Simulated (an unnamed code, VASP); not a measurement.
# Cross-check of AlGa3N4 between VASP and the unnamed code

Wanted: the spread between two codes on one cell, functional and k mesh. The cell is generated by rule, not measured, and may not be a known phase. The cell is taken from a series of runs on this material, whose earlier steps may have relaxed, scaled, displaced or heated it; both programs get it as it stands.

Calculated with the unnamed code; plane waves, with VASP 6.6.1 beside it; LDA.

The structure was built from a prototype and need not be the compound's stable phase.

## 1. The starting structure

The structure is monoclinic, space group Pm (No. 6). Conventional cell: a = 5.097 Å, b = 3.136 Å, c = 5.427 Å, α = 90.00°, β = 90.04°, γ = 90.00°. N has 1 Al at 1.88 Å and 3 Ga at 1.92 to 1.93 Å nearest. N has 4 Ga at 1.92 to 1.93 Å nearest. N has 2 Al at 1.89 Å and 2 Ga at 1.94 Å nearest. Nearest to N lie 1 Al at 1.88 Å and 3 Ga at 1.93 Å. Nearest to Al lie 4 N at 1.88 to 1.89 Å. Ga has 4 N at 1.93 to 1.94 Å nearest. Farther neighbours and most contacts between anions are not listed.

Coordinates:

```
N Al Ga
1.0
     3.13578    0.00000    0.00000
     0.00000    5.42717   -0.00171
     0.00000   -0.00160    5.09743
N Al Ga
4 1 3
Direct
  0.00000 0.33274 0.36897
  0.50000 0.83376 0.37938
  0.50000 0.17330 0.88202
  0.00000 0.66023 0.88011
  0.00000 0.33263 0.99934
  0.50000 0.83380 0.00031
  0.50000 0.16840 0.50095
  0.00000 0.66514 0.50093
```

## 2. VASP: zone-centre phonons, LDA

Second derivatives magnify differences that forces hide, and they need a tight electronic threshold.

Lines of VASP's logs that name or quote its potential files are left out.

Contents of INCAR:

```
SYSTEM = AlGa3N4
PREC = Accurate
ENCUT = 600
EDIFF = 1E-08
NELM = 120
ISMEAR = 0
SIGMA = 0.01
LREAL = .FALSE.
ALGO = Normal
GGA = PW92
NBANDS = 39
LORBIT = 11
LWAVE = .FALSE.
LCHARG = .FALSE.
ISIF = 2
IBRION = 8
LEPSILON = .TRUE.
LASPH = .TRUE.
GGA_COMPAT = .FALSE.
EFERMI = MIDGAP
KPAR = 2
```

Contents of POSCAR:

```
AlGa3N4
1.0
    3.1357763656      0.0000000000      0.0000000000
    0.0000000000      5.4271735612     -0.0017057092
    0.0000000000     -0.0015960152      5.0974264777
N Al Ga
4 1 3
Direct
    0.0000000000      0.3327416527      0.3689716747
    0.5000000000      0.8337599287      0.3793785248
    0.5000000000      0.1732951074      0.8820151975
    0.0000000000      0.6602342847      0.8801082774
    0.0000000000      0.3326335896      0.9993402586
    0.5000000000      0.8337967307      0.0003051700
    0.5000000000      0.1683999145      0.5009477598
    0.0000000000      0.6651387917      0.5009331372
```

Contents of KPOINTS:

```
Automatic mesh
0
Gamma
8 5 5
0 0 0
```

Potentials, in the order of the species: N, Al and Ga_d (LDA family, release 64).

Started as:

```sh
> mpirun -np 2 vasp_std
```

Numbers of over 12 decimals in the logs are rounded to 6 here.

Log:

```text
[banner, memory and clock lines left out]
running    2 mpi-ranks, on    1 nodes
 distrk:  each k-point on    1 cores,    2 groups
 distr:  one band on    1 cores,    1 groups

 POSCAR found type information on POSCAR N AlGa
 POSCAR found :  3 types and       8 ions
|                                                                             |
|               ----> ADVICE to this user running VASP <----                  |
|                                                                             |
|     You enforced a specific xc type in the INCAR file but a different       |
|     [... a line on the potential file left out ...]
|     I HOPE YOU KNOW WHAT YOU ARE DOING!                                     |
|                                                                             |

 LDA part: xc-table for (Slater(with rela. corr.)+PW92), standard interpolation
 POSCAR, INCAR and KPOINTS ok, starting setup
 FFT: planning ... GRIDC
 FFT: planning ... GRID_SOFT
 FFT: planning ... GRID
 WAVECAR not read
 entering main loop
       N       E                     dE             d eps       ncg     rms          rms(c)
DAV:   1     0.689066291376E+03    0.68907E+03   -0.31315E+04  5628   0.301E+03
DAV:   2     0.638939152462E+02   -0.62517E+03   -0.58807E+03  5292   0.734E+02
DAV:   3    -0.588294897908E+02   -0.12272E+03   -0.11950E+03  5870   0.215E+02
DAV:   4    -0.671150229023E+02   -0.82855E+01   -0.82243E+01  6796   0.593E+01
DAV:   5    -0.673184739987E+02   -0.20345E+00   -0.20305E+00  6255   0.922E+00    0.159E+01
DAV:   6    -0.582431755193E+02    0.90753E+01   -0.30518E+01  9512   0.643E+01    0.466E+00
DAV:   7    -0.584189053105E+02   -0.17573E+00   -0.41644E+00  5828   0.112E+01    0.379E+00
DAV:   8    -0.583267848892E+02    0.92120E-01   -0.62415E-01  7937   0.912E+00    0.106E+00
DAV:   9    -0.582888872498E+02    0.37898E-01   -0.18567E-01  8277   0.654E+00    0.395E-01
DAV:  10    -0.582899544641E+02   -0.10672E-02   -0.14324E-02  5683   0.923E-01    0.204E-01
DAV:  11    -0.582899690025E+02   -0.14538E-04   -0.11267E-03  7629   0.933E-01    0.643E-02
DAV:  12    -0.582899459210E+02    0.23081E-04   -0.27342E-04  8133   0.421E-01    0.279E-02
DAV:  13    -0.582899491228E+02   -0.32018E-05   -0.10659E-04  7913   0.948E-02    0.101E-02
DAV:  14    -0.582899494621E+02   -0.33931E-06   -0.98805E-06  7204   0.330E-02    0.493E-03
DAV:  15    -0.582899494145E+02    0.47624E-07   -0.17409E-06  9338   0.420E-02    0.263E-03
DAV:  16    -0.582899494951E+02   -0.80654E-07   -0.10202E-06  5833   0.755E-03    0.152E-03
DAV:  17    -0.582899494864E+02    0.87184E-08   -0.49028E-08  5956   0.313E-03
   1 F= -.58289949E+02 E0= -.58289949E+02  d E =0.000000E+00
 Linear response reoptimize wavefunctions to high precision
DAV:   1    -0.582899494827E+02    0.37098E-08   -0.29000E-08  6413   0.240E-03
DAV:   2    -0.582899494838E+02   -0.10514E-08   -0.10086E-08  5001   0.820E-04
DAV:   3    -0.582899494838E+02    0.12733E-10   -0.21537E-10  3340   0.118E-04
 Linear response G [H, r] |phi>, progress :
  Direction:   1
       N       E                     dE             d eps       ncg     rms
RMM:   1    -0.154939262743E+03   -0.15494E+03    0.27192E+02  6142   0.361E+02
RMM:   2    -0.159101701736E+03   -0.41624E+01   -0.51026E+02  9101   0.932E+01
RMM:   3    -0.169908737392E+03   -0.10807E+02   -0.53528E+01 10285   0.321E+01
RMM:   4    -0.170991257762E+03   -0.10825E+01   -0.66404E+00 10408   0.828E+00
RMM:   5    -0.170938585931E+03    0.52672E-01   -0.80670E-01 10650   0.258E+00
RMM:   6    -0.170975197222E+03   -0.36611E-01   -0.66863E-01 10633   0.971E-01
RMM:   7    -0.170925505293E+03    0.49692E-01   -0.76936E-02 10852   0.365E-01
RMM:   8    -0.170929413758E+03   -0.39085E-02   -0.10155E-01 10897   0.154E-01
RMM:   9    -0.170926980374E+03    0.24334E-02   -0.74058E-02 11208   0.644E-02
RMM:  10    -0.170920297280E+03    0.66831E-02   -0.66174E-03 11048   0.296E-02
RMM:  11    -0.170921061753E+03   -0.76447E-03   -0.14129E-02 11194   0.145E-02
RMM:  12    -0.170919915151E+03    0.11466E-02   -0.26335E-03 10764   0.854E-03
RMM:  13    -0.170919754741E+03    0.16041E-03   -0.10221E-03 10300   0.575E-03
RMM:  14    -0.170919662993E+03    0.91749E-04   -0.10390E-04  9847   0.460E-03
RMM:  15    -0.170919607271E+03    0.55721E-04    0.45604E-04  9078   0.409E-03
RMM:  16    -0.170919528228E+03    0.79043E-04    0.12407E-03  8725   0.387E-03
RMM:  17    -0.170919526485E+03    0.17430E-05    0.12666E-03  8407   0.376E-03
RMM:  18    -0.170919503232E+03    0.23253E-04    0.14889E-03  8098   0.372E-03
 Linear response G [H, r] |phi>, progress :
  Direction:   2
       N       E                     dE             d eps       ncg     rms
RMM:   1    -0.155289674722E+03   -0.15529E+03    0.27754E+02  6019   0.364E+02
RMM:   2    -0.161514944433E+03   -0.62253E+01   -0.54861E+02  9285   0.952E+01
[...]
RMM:   8    -0.162801192180E+00    0.91761E-06    0.18722E-07 16927   0.275E-03    0.317E-05
RMM:   9    -0.162801308773E+00   -0.11659E-06   -0.98056E-07 17092   0.137E-03    0.254E-05
RMM:  10    -0.162801002332E+00    0.30644E-06    0.12021E-06 17056   0.751E-04    0.135E-05
RMM:  11    -0.162801059868E+00   -0.57537E-07   -0.89182E-08 17144   0.435E-04    0.269E-06
RMM:  12    -0.162801012336E+00    0.47532E-07    0.33744E-07 17243   0.272E-04    0.303E-06
[...]
RMM:   3    -0.170959750065E+00   -0.28132E-03   -0.37368E-03 10228   0.342E-01    0.430E-02
RMM:   4    -0.170649524026E+00    0.31023E-03   -0.39455E-04 10404   0.116E-01    0.150E-02
RMM:   5    -0.170532033260E+00    0.11749E-03   -0.54543E-05 10606   0.431E-02    0.406E-03
RMM:   6    -0.170531576157E+00    0.45710E-06   -0.61165E-06 10551   0.156E-02    0.197E-03
RMM:   7    -0.170534584104E+00   -0.30079E-05   -0.59907E-06 10822   0.645E-03    0.511E-04
RMM:   8    -0.170535758778E+00   -0.11747E-05   -0.13439E-06 10628   0.285E-03    0.176E-04
RMM:   9    -0.170535607176E+00    0.15160E-06    0.62284E-07 10880   0.134E-03    0.851E-05
RMM:  10    -0.170535565389E+00    0.41787E-07   -0.23403E-07 10719   0.677E-04    0.297E-05
RMM:  11    -0.170535465289E+00    0.10010E-06    0.22114E-07 10442   0.378E-04    0.193E-05
RMM:  12    -0.170535402347E+00    0.62943E-07   -0.10381E-07 11062   0.220E-04    0.592E-06
RMM:  13    -0.170535384293E+00    0.18054E-07    0.72612E-08 10298   0.141E-04    0.394E-06
RMM:  14    -0.170535383101E+00    0.11918E-08    0.71051E-09 10947   0.994E-05    0.173E-06
 first order change of Fermi-energy   0.47529E+00
 force on displaced ion       7 direction 3 :   0.000   0.434 -18.839
 Born effective charge ion    7 direction 3 :   0.000  -0.099   2.628
 Linear response progress:
  Degree of freedom:  22/ 24
       N       E                     dE             d eps       ncg     rms          rms(c)
RMM:   1    -0.166148842572E+00   -0.16615E+00    0.28301E-01 10496   0.698E+00
RMM:   2    -0.162813493049E+00    0.33353E-02   -0.46473E-02 14805   0.133E+00    0.577E-02
RMM:   3    -0.163217415992E+00   -0.40392E-03   -0.39626E-03 15733   0.346E-01    0.360E-02
RMM:   4    -0.162924705964E+00    0.29271E-03   -0.15397E-04 16228   0.108E-01    0.585E-03
RMM:   5    -0.162914804054E+00    0.99019E-05   -0.28650E-05 16677   0.361E-02    0.257E-03
RMM:   6    -0.162904491611E+00    0.10312E-04    0.49112E-06 16768   0.140E-02    0.472E-04
RMM:   7    -0.162905882729E+00   -0.13911E-05   -0.29487E-07 16909   0.599E-03    0.286E-04
RMM:   8    -0.162905182706E+00    0.70002E-06    0.25637E-06 16919   0.279E-03    0.368E-05
RMM:   9    -0.162905336345E+00   -0.15364E-06    0.10994E-06 17042   0.140E-03    0.243E-05
RMM:  10    -0.162905275542E+00    0.60803E-07    0.87852E-07 17123   0.760E-04    0.111E-05
RMM:  11    -0.162905272211E+00    0.33308E-08    0.43759E-07 17129   0.443E-04    0.406E-06
RMM:  12    -0.162905248952E+00    0.23259E-07    0.43542E-07 17170   0.278E-04    0.218E-06
RMM:  13    -0.162905219715E+00    0.29237E-07    0.47629E-07 17172   0.187E-04    0.841E-07
RMM:  14    -0.162905252829E+00   -0.33114E-07    0.20004E-07 16889   0.134E-04    0.116E-06
[...]
RMM:  20    -0.162905252621E+00    0.29159E-10    0.16562E-07 11957   0.562E-05    0.932E-07
RMM:  21    -0.162905252822E+00   -0.20137E-09    0.14219E-07 14093   0.541E-05    0.441E-07
RMM:  22    -0.162905250985E+00    0.18371E-08    0.16499E-07 11597   0.525E-05    0.774E-07
RMM:  23    -0.162905256447E+00   -0.54618E-08    0.11220E-07 11537   0.515E-05    0.992E-07
RMM:  24    -0.162905255406E+00    0.10407E-08    0.13233E-07 11846   0.509E-05    0.145E-06
RMM:  25    -0.162905257571E+00   -0.21648E-08    0.11816E-07 11426   0.504E-05    0.166E-06
RMM:  26    -0.162905255732E+00    0.18388E-08    0.12380E-07 10777   0.500E-05    0.118E-06
RMM:  27    -0.162905256792E+00   -0.10596E-08    0.98859E-08 11155   0.498E-05    0.625E-07
 first order change of Fermi-energy  -0.19715E-04
 force on displaced ion       8 direction 1 : -15.582  -0.001   0.000
 Born effective charge ion    8 direction 1 :   2.569   0.000  -0.000
 Linear response progress:
  Degree of freedom:  23/ 24
       N       E                     dE             d eps       ncg     rms          rms(c)
RMM:   1    -0.176523033974E+00   -0.17652E+00    0.29539E-01  6854   0.706E+00
RMM:   2    -0.171541243720E+00    0.49818E-02   -0.50830E-02  9601   0.141E+00    0.882E-02
RMM:   3    -0.171787691805E+00   -0.24645E-03   -0.39567E-03 10256   0.359E-01    0.436E-02
RMM:   4    -0.171500505892E+00    0.28719E-03   -0.37796E-04 10504   0.118E-01    0.187E-02
RMM:   5    -0.171358754745E+00    0.14175E-03   -0.65106E-05 10581   0.462E-02    0.427E-03
RMM:   6    -0.171355524192E+00    0.32306E-05   -0.90583E-06 10529   0.171E-02    0.209E-03
RMM:   7    -0.171357390010E+00   -0.18658E-05   -0.28862E-06 10850   0.706E-03    0.505E-04
RMM:   8    -0.171358272122E+00   -0.88211E-06   -0.91391E-07 10726   0.297E-03    0.219E-04
RMM:   9    -0.171358388899E+00   -0.11678E-06   -0.38775E-07 10493   0.149E-03    0.682E-05
RMM:  10    -0.171358357709E+00    0.31190E-07    0.34599E-07 10937   0.765E-04    0.299E-05
RMM:  11    -0.171358303902E+00    0.53807E-07   -0.14209E-08 11059   0.387E-04    0.131E-05
RMM:  12    -0.171358248604E+00    0.55298E-07    0.85572E-08 10323   0.223E-04    0.412E-06
RMM:  13    -0.171358248304E+00    0.30085E-09    0.95754E-09 10514   0.144E-04    0.284E-06
 first order change of Fermi-energy  -0.49571E+00
 force on displaced ion       8 direction 2 :   0.000 -20.945   0.567
 Born effective charge ion    8 direction 2 :   0.000   2.610  -0.139
 Linear response progress:
  Degree of freedom:  24/ 24
       N       E                     dE             d eps       ncg     rms          rms(c)
RMM:   1    -0.175715379976E+00   -0.17572E+00    0.31430E-01  6818   0.713E+00
RMM:   2    -0.170809895183E+00    0.49055E-02   -0.49871E-02  9506   0.139E+00    0.820E-02
RMM:   3    -0.171125249776E+00   -0.31535E-03   -0.38508E-03 10229   0.356E-01    0.427E-02
RMM:   4    -0.170848826944E+00    0.27642E-03   -0.40151E-04 10435   0.118E-01    0.166E-02
RMM:   5    -0.170717570991E+00    0.13126E-03   -0.65527E-05 10555   0.454E-02    0.397E-03
RMM:   6    -0.170715402236E+00    0.21688E-05   -0.13686E-06 10398   0.168E-02    0.212E-03
RMM:   7    -0.170716998907E+00   -0.15967E-05    0.66837E-08 10826   0.690E-03    0.697E-04
RMM:   8    -0.170718909157E+00   -0.19103E-05   -0.72088E-07 10617   0.281E-03    0.250E-04
RMM:   9    -0.170719187008E+00   -0.27785E-06   -0.16122E-07 10139   0.149E-03    0.653E-05
RMM:  10    -0.170719185893E+00    0.11156E-08    0.81118E-08 10845   0.769E-04    0.305E-05
 first order change of Fermi-energy   0.42277E+00
 force on displaced ion       8 direction 3 :   0.000   0.563 -19.293
 Born effective charge ion    8 direction 3 :   0.000   0.099   2.654
 Born effective charges drift removed
 Linear response finished
```

[end of part 1 of 3]

[Lines on the potential files, build, host, timing and source positions are cut from VASP's logs without a mark.]

[Logs are printed without paths, hosts, clocks, repeated set-up lines and the standing remarks that a program may print on its own settings, such as how far it seeks lower states.]

[Hosts, paths, dates, database ids (printed as entryN), source tags and the programs' standing remarks are cut or masked in the printed files.]

[VASP runs that did not converge can be left out without a line of their own.]
